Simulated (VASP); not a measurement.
Computed with PBE GGA, VASP's PBE PAW potentials (set 64) (plane waves; VASP 6.6.1).

A VASP calculation is set up with these files.

### KPOINTS
```
K-points
0
gamma
  6 6 4
0 0 0
```

INCAR:
```
ALGO = Normal   # blocked Davidson
GGA = PE   # PBE
EDIFF = 1E-6   # SCF stop (eV)
NELM = 100   # most electronic steps
SIGMA = 0.01   # width (eV)
ISMEAR = 0
ISIF = 2   # forces and stress, cell fixed
LASPH = .TRUE.
LREAL = .FALSE.
ENCUT = 400   # plane-wave cut-off (eV)
PREC = Accurate
LCHARG = .FALSE.
LWAVE = .FALSE.
SYSTEM = BeO
```

**POSCAR**
```
BeO
1
    2.7209530000     0.0000000000     0.0000000000
   -1.3604770000     2.3564150000     0.0000000000
    0.0000000000     0.0000000000     4.4193430000
Be O
2 2
Direct
  0.3333330000   0.6666670000   0.0001600000
  0.6666670000   0.3333330000   0.5001600000
  0.3333330000   0.6666670000   0.3773400000
  0.6666670000   0.3333330000   0.8773400000
```

POTCAR, in this order: Be O (PBE.64 set). Program: vasp_std.

At this cut-off the stress carries a Pulay error, which pulls relaxed volumes low. Gaps are read on the run's mesh, which can miss a band edge.

Task: Predict the energy per atom (σ→0), pressure, band gap (on the k-mesh).

Result: 
| Quantity | Value |
|---|---|
| energy per atom (σ→0) | -7.128 eV/atom |
| band gap (on the k-mesh) | 7.36 eV |
| pressure | -8.10 GPa |

File OSZICAR:
```
...
DAV:   6    -0.285209462438E+02    0.20953E+01   -0.71149E+00   568   0.236E+01    0.293E+00
DAV:   7    -0.285059303408E+02    0.15016E-01   -0.13621E-01   588   0.370E+00    0.186E+00
DAV:   8    -0.285138209529E+02   -0.78906E-02   -0.38626E-02   516   0.278E+00    0.256E-01
DAV:   9    -0.285128940240E+02    0.92693E-03   -0.27487E-03   672   0.515E-01    0.684E-02
DAV:  10    -0.285132276975E+02   -0.33367E-03   -0.72604E-04   536   0.228E-01    0.461E-02
DAV:  11    -0.285131977204E+02    0.29977E-04   -0.14709E-04   652   0.112E-01    0.371E-03
DAV:  12    -0.285131972465E+02    0.47398E-06   -0.37423E-06   576   0.208E-02
   1 F= -.28513197E+02 E0= -.28513197E+02  d E =-.573395E-40
```

The structure comes from a computed database's BeO entry; how it stands against other phases isn't given here. The cell was not relaxed at this level. The k-mesh is coarse (spacing up to 0.44 per Å, 2π included), so the numbers may not be converged in it. The run is one of a series of settings (KPOINTS 6×6×4 Γ-centred mesh against the base run), some of them coarse on purpose.
